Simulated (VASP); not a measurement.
Here is the system:

```
CELL_PARAMETERS angstrom
      0.00000     1.90000     1.90000
      1.90000     0.00000     1.90000
      1.90000     1.90000     0.00000
ATOMIC_POSITIONS crystal
  Rh 0.00000 0.00000 0.00000
```

Method: r2SCAN meta-GGA, VASP's PBE PAW potentials (set 64) (plane waves; VASP). Run with 480 eV cut-off, 16×16×16 Γ-centred mesh, first-order Methfessel-Paxton smearing of 0.10 eV, potentials Rh_pv.

Each row applies one change to this cell, which was built at a rounded lattice constant, not relaxed, and so has the small stress of the first row; at a fixed cut-off the stress holds a Pulay part, so it need not integrate to ΔE exactly. Stress is in GPa, positive when the cell is compressed.

| change | ΔE (meV/atom) | σxx | σyy | σzz | largest shear component, with its sign (GPa) | largest force (eV/Å) |
|---|---|---|---|---|---|---|
| none | 0.0 | 1.24 | 1.24 | 1.24 | 0.00 | 0.000 |
| biaxial strain of +2.0 % in the xz plane | 16.5 | -10.44 | -6.18 | -10.44 | 0.00 | 0.000 |
| isotropic strain of +1.5 % | ? | ? | ? | ? | ? | ? |
| isotropic strain of -1.0 % | 14.9 | 10.64 | 10.64 | 10.64 | 0.00 | 0.000 |
| biaxial strain of +1.0 % in the xz plane | ? | ? | ? | ? | ? | ? |

Q: Fill in the missing entries.

A: 
- biaxial strain of +1.0 % in the xz plane, ΔE (meV/atom): 3.2
- biaxial strain of +1.0 % in the xz plane, σxx: -4.95
- biaxial strain of +1.0 % in the xz plane, σyy: -2.68
- biaxial strain of +1.0 % in the xz plane, σzz: -4.95
- biaxial strain of +1.0 % in the xz plane, largest shear component, with its sign (GPa): 0.00
- biaxial strain of +1.0 % in the xz plane, largest force (eV/Å): 0.000
- isotropic strain of +1.5 %, ΔE (meV/atom): 18.4
- isotropic strain of +1.5 %, σxx: -10.24
- isotropic strain of +1.5 %, σyy: -10.24
- isotropic strain of +1.5 %, σzz: -10.24
- isotropic strain of +1.5 %, largest shear component, with its sign (GPa): 0.00
- isotropic strain of +1.5 %, largest force (eV/Å): 0.000

Shear strains are left out.

The compound is Rh in the fcc structure. The cell was not relaxed at this level.
